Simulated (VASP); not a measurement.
# MnH2O2 in VASP: single point with LDA+U

Aim: the single point of MnH2O2 with LDA+U.

Program: VASP 6.6.1. These are calculated values, not measurements. Logs are shortened: lines on timing, memory, paths and dates and some standing lists are left out, and cuts for length are marked.

### 1 The cell of the first run

The cell holds a slab with vacuum, 5 atoms: a = 3.375 Å, b = 3.376 Å, c = 19.106 Å, α = 90.00°, β = 90.00°, γ = 119.97°.

### 2 Single point, LDA+U, collinear spin, ferromagnetic start

INCAR

```
SYSTEM = MnH2O2
PREC = Accurate
ENCUT = 520
EDIFF = 1E-7
ISMEAR = -1
SIGMA = 0.05
LREAL = .FALSE.
LASPH = .TRUE.
NELM = 150
ALGO = Normal
ISIF = 2
LWAVE = .FALSE.
LCHARG = .FALSE.
ISPIN = 2
MAGMOM = 4.5 0 0 0 0
LORBIT = 11
LMAXMIX = 4
LDAU = .TRUE.
LDAUTYPE = 2
LDAUL = 2 -1 -1
LDAUU = 4.2 0 0
LDAUJ = 0 0 0
LDAUPRINT = 1
GGA = CA
NBANDS = 26
```

KPOINTS

```
Automatic mesh
0
G
  9 9 1
  0 0 0
```

POSCAR

```
MnH2O2
1.0
    3.3752350000      0.0000000000      0.0000000000
   -1.6861580000      2.9242980000      0.0000000000
    0.0000000000      0.0000000000     19.1056250000
Mn O H
1 2 2
Direct
    0.0131260000      0.0951120000      0.5000120000
    0.6777140000      0.4271930000      0.5565490000
    0.3488220000      0.7623570000      0.4434300000
    0.3456300000      0.7447510000      0.3925550000
    0.6811070000      0.4125190000      0.6074450000
```

Potentials or basis: VASP PAW LDA potentials, release 64 (Mn_pv, O, H).

The run is started by

```
$ cat potpaw_LDA.64/Mn_pv/POTCAR potpaw_LDA.64/O/POTCAR potpaw_LDA.64/H/POTCAR > POTCAR
$ mpirun -np 1 vasp_std > vasp.out
```

OUTCAR:

```text
SYSTEM = MnH2O2
   PREC = Accurate
   ENCUT = 520
   EDIFF = 1E-7
   ISMEAR = -1
   LREAL = .FALSE.
   LASPH = .TRUE.
   NELM = 150
   ISIF = 2
   ISPIN = 2
   LORBIT = 11
   GGA = CA

 ion  position               nearest neighbor table
   1  0.013  0.095  0.500-   3 2.22   2 2.22   2 2.23   3 2.23   2 2.23   3 2.23
   2  0.678  0.427  0.557-   5 0.97   1 2.22   1 2.23   1 2.23
   3  0.349  0.762  0.443-   4 0.97   1 2.22   1 2.23   1 2.23
   4  0.346  0.745  0.393-   3 0.97
   5  0.681  0.413  0.607-   2 0.97

  LATTYP: Found a simple monoclinic cell.
 ALAT       =     3.3752350000
 B/A-ratio  =     5.6605317852
 C/A-ratio  =     1.0001069221
 COS(beta)  =    -0.4995141766

  Lattice vectors:

 A1 = (   3.3752350000,   0.0000000000,   0.0000000000)
 A2 = (   0.0000000000,   0.0000000000, -19.1056250000)
 A3 = (  -1.6861580000,   2.9242980000,   0.0000000000)

Analysis of symmetry for initial positions (statically):
=====================================================================
 Subroutine PRICEL returns:
 Original cell was already a primitive cell.

 Routine SETGRP: Setting up the symmetry group for a
 simple monoclinic supercell.

 Subroutine GETGRP returns: Found  1 space group operations
 (whereof  1 operations were pure point group operations)
 out of a pool of  4 trial point group operations.

The static configuration has the point symmetry C_1 .

Analysis of symmetry for dynamics (positions and initial velocities):
=====================================================================
 Subroutine PRICEL returns:
 Original cell was already a primitive cell.

 Routine SETGRP: Setting up the symmetry group for a
 simple monoclinic supercell.

 Subroutine GETGRP returns: Found  1 space group operations
 (whereof  1 operations were pure point group operations)
 out of a pool of  4 trial point group operations.

The dynamic configuration has the point symmetry C_1 .

[... 186 lines left out ...]
  o =  0.0702  v =  0.0000  0.0000  0.0000  0.0000  0.0000 -0.5365 -0.3871 -0.0030 -0.6863 -0.3023      0.0000  0.0000  0.0000  0.0000  0.0000  0.0000  0.0000  0.0000  0.0000  0.0000
  o =  0.9352  v =  0.0061  0.0016 -1.0000  0.0010  0.0022  0.0000  0.0000  0.0000  0.0000  0.0000      0.0000  0.0000  0.0000  0.0000  0.0000  0.0000  0.0000  0.0000  0.0000  0.0000
  o =  0.9405  v =  0.5792  0.4230  0.0026 -0.4811 -0.5041  0.0000  0.0000  0.0000  0.0000  0.0000      0.0000  0.0000  0.0000  0.0000  0.0000  0.0000  0.0000  0.0000  0.0000  0.0000
  o =  0.9405  v = -0.5091  0.4790 -0.0032  0.4169 -0.5809  0.0000  0.0000  0.0000  0.0000  0.0000      0.0000  0.0000  0.0000  0.0000  0.0000  0.0000  0.0000  0.0000  0.0000  0.0000
  o =  0.9754  v =  0.3146 -0.6695  0.0000  0.3754 -0.5585  0.0000  0.0000  0.0000  0.0000  0.0000      0.0000  0.0000  0.0000  0.0000  0.0000  0.0000  0.0000  0.0000  0.0000  0.0000
  o =  0.9759  v = -0.5534 -0.3787 -0.0053 -0.6737 -0.3107  0.0000  0.0000  0.0000  0.0000  0.0000      0.0000  0.0000  0.0000  0.0000  0.0000  0.0000  0.0000  0.0000  0.0000  0.0000

 number of electron      26.9999995 magnetization       4.9999803

 Free energy of the ion-electron system (eV)
  ---------------------------------------------------
  ext. energy  EPLUGINS =         0.00000000
  ---------------------------------------------------
  free energy    TOTEN  =       -31.88621071 eV

  energy without entropy =      -31.88621068  energy(sigma->0) =      -31.88621070

 E-fermi :  -1.1687     XC(G=0):  -3.1762

 val. band max:       -1.9162507172   @ k =   0.0000   0.0000   0.0000
 cond. band min:      -0.4947671402   @ k =   0.0000   0.0000   0.0000
 fundamental gap:      1.4214835770
 Fermi energy:        -1.1686694463

 spin component 1

 k-point     1 :       0.0000    0.0000    0.0000
  band No.  band energies     occupation
      1     -50.3170      1.00000
      2     -50.2481      1.00000
      3     -50.2464      1.00000
      4     -21.1009      1.00000
      5     -20.6511      1.00000
      6      -9.9594      1.00000
[... 1337 lines left out ...]
     24       6.8871      0.00000
     25       7.2824      0.00000

 [... further k-points ...]

 [bands above 25 left out]

------------------------ aborting loop because EDIFF is reached ----------------------------------------

  FORCE on cell =-STRESS in cart. coord.  units (eV):
  Direction    XX          YY          ZZ          XY          YZ          ZX
  --------------------------------------------------------------------------------------
  -------------------------------------------------------------------------------------
  Total       -2.4343718     -2.4547775     -1.5666577      0.0054411      0.0059480      0.0129045
  in kB      -20.6828601    -20.8562311    -13.3106049      0.0462284      0.0505353      0.1096387
  external PRESSURE =     -18.2832320 kB  Pullay stress =       0.0000000 kB

 VOLUME and BASIS-vectors are now :
 -----------------------------------------------------------------------------
  energy-cutoff  :      520.00
  volume of cell :      188.58
      direct lattice vectors                 reciprocal lattice vectors
     3.375235000  0.000000000  0.000000000     0.296275667  0.170833337  0.000000000
    -1.686158000  2.924298000  0.000000000     0.000000000  0.341962413  0.000000000
     0.000000000  0.000000000 19.105625000     0.000000000  0.000000000  0.052340606

 POSITION                                       TOTAL-FORCE (eV/Angst)
 -----------------------------------------------------------------------------------
     -0.11607      0.27814      9.55304         0.010337     -0.013421     -0.005286
      1.56713      1.24924     10.63322         0.026337     -0.015104     -0.529270
     -0.10810      2.22936      8.47201        -0.003596     -0.027684      0.556961
     -0.08919      2.17787      7.50001        -0.011848      0.029986      0.065045
      1.60332      1.20633     11.60562        -0.021230      0.026223     -0.087450
 -----------------------------------------------------------------------------------
    total drift:                                0.000520     -0.000479      0.000145

  FREE ENERGIE OF THE ION-ELECTRON SYSTEM (eV)
  ---------------------------------------------------
  free  energy   TOTEN  =       -31.8862107128 eV

  energy  without entropy=      -31.8862106848  energy(sigma->0) =      -31.88621070

 total charge

# of ion       s       p       d       tot
------------------------------------------
    1        0.192   6.161   4.923  11.277
    2        1.541   3.532   0.000   5.073
    3        1.541   3.532   0.000   5.073
    4        0.614   0.122   0.000   0.736
    5        0.613   0.122   0.000   0.735
--------------------------------------------------
tot          4.502  13.469   4.923  22.893

 magnetization (x)

# of ion       s       p       d       tot
------------------------------------------
    1        0.021   0.018   4.584   4.623
    2        0.010   0.040   0.000   0.050
    3        0.010   0.040   0.000   0.050
    4        0.004   0.001   0.000   0.005
    5        0.004   0.001   0.000   0.005
--------------------------------------------------
tot          0.049   0.101   4.584   4.734
```

stdout:

```text
POSCAR found type information on POSCAR MnO H
 POSCAR found :  3 types and       5 ions
 scaLAPACK will be used
 LDA part: xc-table for (Slater(with rela. corr.)+CA(PZ))
 , standard interpolation
 POSCAR, INCAR and KPOINTS ok, starting setup
 FFT: planning ... GRIDC
 FFT: planning ... GRID_SOFT
 FFT: planning ... GRID
 WAVECAR not read
 entering main loop
```

Run time: 9 min. Hardware: 1 thread of Intel Xeon 6975P-C (Granite Rapids), shared host; peak memory 0.47 GiB.

Results:

- Free energy: -31.8862 eV
- Largest force: 0.558 eV/Å
- Band gap on the k mesh: 1.42 eV
- Net moment: 5.00 μB per cell
- Site moments: Mn +4.62; O +0.05; H +0.01 μB
- Valence electrons inside the program's atomic spheres: Mn 11.28; O 5.07; H 0.74, 0.73

Forces in eV/Å, atoms in the order of the input:
```
Mn   0.010 -0.013 -0.005
O    0.026 -0.015 -0.529
O   -0.004 -0.028  0.557
H   -0.012  0.030  0.065
H   -0.021  0.026 -0.087
```

Eigenvalues of the final occupation matrices:
```
    site  spin  trace               eigenvalues
site 1 d     1   4.77  0.94 0.94 0.94 0.98 0.98
site 1 d     2   0.17  0.01 0.01 0.01 0.07 0.07
```

Caveat: only a ferromagnetic start was run, and an antiferromagnetic order may lie lower in energy. The state reached can hang on the start; a lower one may exist.
